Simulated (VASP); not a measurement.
Given:

```xyz
6
Lattice="-2.1927 2.1927 3.3425 2.1927 -2.1927 3.3425 2.1927 2.1927 -3.3425" Properties=species:S:1:pos:R:3 pbc="T T T"
B      0.0000     2.1927     1.6712
P      0.0000     0.0000     0.0000
O      0.5963     1.1360     0.8481
O      1.5964     1.0567     4.1906
O      3.2494     0.5963    -0.8481
O     -1.0567     1.5964     2.4944
```

Calculation: PBEsol GGA, VASP's PBE PAW potentials (set 64) (plane waves; VASP). Run with 520 eV cut-off, 9×9×9 Γ-centred mesh, Gaussian smearing of 0.010 eV, potentials B P O.

### Question
Estimate the energy per atom (σ→0).

### Answer

```
Item                           Result
---------------------  --------------
energy per atom (σ→0)  -7.980 eV/atom
```

The compound is BPO4 in the sg82 structure. It was relaxed first.
